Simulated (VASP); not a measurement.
Here is the system:

```
CELL_PARAMETERS angstrom
      1.50607    -2.60859     0.00000
      1.50607     2.60859     0.00000
      0.00000     0.00000     3.31596
ATOMIC_POSITIONS crystal
  Hf 0.00000 0.00000 0.00000
  B  0.33333 0.66667 0.50000
  B  0.66667 0.33333 0.50000
```

These are PBE GGA, VASP's PBE PAW potentials (set 64) (plane waves; VASP) values and carry that method's errors. Settings: 620 eV cut-off, 12×12×9 Γ-centred mesh, first-order Methfessel-Paxton smearing of 0.10 eV, potentials Hf_pv B.

### Question
The ions, cell shape and volume at an external pressure of 45.0 GPa are relaxed. Which structure does the run end with?

### Answer

```
CELL_PARAMETERS angstrom
      1.50539    -2.60741     0.00000
      1.50539     2.60741     0.00000
      0.00000     0.00000     3.31478
ATOMIC_POSITIONS crystal
  Hf 0.00000 0.00000 0.00000
  B  0.33333 0.66667 0.50000
  B  0.66667 0.33333 0.50000
```
Space group P6/mmm (191), at a tolerance of 0.03 Å.

### Question
How do energy and volume change from the first to the last step?

### Answer
The energy (σ→0) changes by +3.0 meV/atom and the volume by -0.1 %, in 3 ionic steps.

```csv
step,E(σ→0) (eV),max force (eV/Å),pressure (GPa),volume (Å³)
1,-25.9361,0.000,44.49,26.05
2,-25.9068,0.000,46.17,25.95
3,-25.9270,0.000,45.02,26.02
```

The compound is HfB2 in the AlB2 type structure. This run relaxes it under an external pressure of 45 GPa, from a cell that was already compressed to about 44.5 GPa. The small changes are therefore only the last adjustment, not the compression from zero pressure. Symmetry was kept, so distortions that lower it aren't found.
